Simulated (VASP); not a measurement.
Computed with PBE GGA, VASP's PBE PAW potentials (set 64) (plane waves; VASP).

The input files of a VASP run:

**KPOINTS**
```
kpoints
0
G
  1 1 1
```

INCAR:
```
! general
SYSTEM   =  Ga32As31S
PREC     =  Normal
ENCUT    =  400   ! plane-wave cut-off (eV)
LREAL    =  Auto
LASPH    =  T
ISYM     =  0
NELECT   =  258.0

! electronic loop
EDIFF    =  1E-5   ! SCF stop (eV)
NELM     =  100
NELMIN   =  4
ALGO     =  Fast   ! Davidson, then RMM-DIIS
LMAXMIX  =  4

! smearing
ISMEAR   =  0
SIGMA    =  0.05   ! width (eV)

! functional
GGA      =  PE

! ions
IBRION   =  2
NSW      =  60   ! most ionic steps
ISIF     =  2
EDIFFG   =  -0.03

! output
LWAVE    =  T
LCHARG   =  F
```

**POSCAR**
```
Ga32As31S
1.0
 11.5222104212   0.0000000000   0.0000000000
  0.0000000000  11.5222104212   0.0000000000
  0.0000000000   0.0000000000  11.5222104212
Ga As S
32 31 1
Cartesian
  5.7611052106   0.0000000000   0.0000000000
  8.6416578159   2.8805526053   0.0000000000
  8.6416578159   0.0000000000   2.8805526053
  0.0000000000   0.0000000000   0.0000000000
  2.8805526053   2.8805526053   0.0000000000
  5.7611052106   5.7611052106   0.0000000000
  8.6416578159   8.6416578159   0.0000000000
  2.8805526053   0.0000000000   2.8805526053
  5.7817414895   2.9306972651   2.8944944799
  8.5911559676   5.7174936442   2.8875120204
  5.7611052106   0.0000000000   5.7611052106
  8.5982997381   2.8583377836   5.7188647872
  8.6416578159   0.0000000000   8.6416578159
  0.0000000000   5.7611052106   0.0000000000
  2.8805526053   8.6416578159   0.0000000000
  0.0000000000   2.8805526053   2.8805526053
  2.8805526053   5.7611052106   2.8805526053
  5.7611052106   8.6416578159   2.8805526053
  0.0000000000   0.0000000000   5.7611052106
  2.8805526053   2.8805526053   5.7611052106
  5.7397775991   5.7651725509   5.7217683842
  8.6416578159   8.6416578159   5.7611052106
  2.8805526053   0.0000000000   8.6416578159
  5.7611052106   2.8805526053   8.6416578159
  8.6416578159   5.7611052106   8.6416578159
  0.0000000000   8.6416578159   2.8805526053
  0.0000000000   5.7611052106   5.7611052106
  2.8805526053   8.6416578159   5.7611052106
  0.0000000000   2.8805526053   8.6416578159
  2.8805526053   5.7611052106   8.6416578159
  5.7611052106   8.6416578159   8.6416578159
  0.0000000000   8.6416578159   8.6416578159
  7.2013815133   1.4402763027   1.4402763027
 10.0819341186   4.3208289080   1.4402763027
 10.0819341186   1.4402763027   4.3208289080
  1.4402763027   1.4402763027   1.4402763027
  4.3208289080   4.3208289080   1.4402763027
  7.2013815133   7.2013815133   1.4402763027
 10.0819341186  10.0819341186   1.4402763027
  4.3208289080   1.4402763027   4.3208289080
 10.0819341186   7.2013815133   4.3208289080
  7.2013815133   1.4402763027   7.2013815133
 10.0819341186   4.3208289080   7.2013815133
 10.0819341186   1.4402763027  10.0819341186
  1.4402763027   7.2013815133   1.4402763027
  4.3208289080  10.0819341186   1.4402763027
  1.4402763027   4.3208289080   4.3208289080
  4.3208289080   7.2013815133   4.3208289080
  7.2013815133  10.0819341186   4.3208289080
  1.4402763027   1.4402763027   7.2013815133
  4.3208289080   4.3208289080   7.2013815133
  7.2013815133   7.2013815133   7.2013815133
 10.0819341186  10.0819341186   7.2013815133
  4.3208289080   1.4402763027  10.0819341186
  7.2013815133   4.3208289080  10.0819341186
 10.0819341186   7.2013815133  10.0819341186
  1.4402763027  10.0819341186   4.3208289080
  1.4402763027   7.2013815133   7.2013815133
  4.3208289080  10.0819341186   7.2013815133
  1.4402763027   4.3208289080  10.0819341186
  4.3208289080   7.2013815133  10.0819341186
  7.2013815133  10.0819341186  10.0819341186
  1.4402763027  10.0819341186  10.0819341186
  7.1522623302   4.2840730567   4.3356464706
```

POTCAR, in this order: Ga As S (PBE.64 set). Program: vasp_gam.

The cell is charged, with a uniform compensating background. The supercell is sampled at Γ alone, which is coarse: total energies, pressure and levels can be off, energies of defects by several tenths of an eV.

Predict the energy per atom (σ→0).

The energy per atom (σ→0) comes out as -4.013 eV/atom.

OSZICAR:
```
...
RMM:   4    -0.256830234796E+03    0.28948E-05   -0.59972E-05   255   0.162E-02
   8 F= -.25683023E+03 E0= -.25683023E+03  d E =-.262091E-02
       N       E                     dE             d eps       ncg     rms          rms(c)
DAV:   1    -0.256830902376E+03   -0.66468E-03   -0.25638E-02   344   0.299E-01    0.631E-02
RMM:   2    -0.256831023749E+03   -0.12137E-03   -0.16775E-03   324   0.772E-02    0.204E-02
RMM:   3    -0.256831053985E+03   -0.30237E-04   -0.31887E-04   348   0.338E-02    0.169E-02
RMM:   4    -0.256831053483E+03    0.50231E-06   -0.36046E-05   234   0.130E-02
   9 F= -.25683105E+03 E0= -.25683105E+03  d E =-.818687E-03
```

The cell is a supercell with a defect, built from GaAs (zinc blende): S_As, charge -1. The run is not spin-polarised, so no state with unpaired spins was tried.
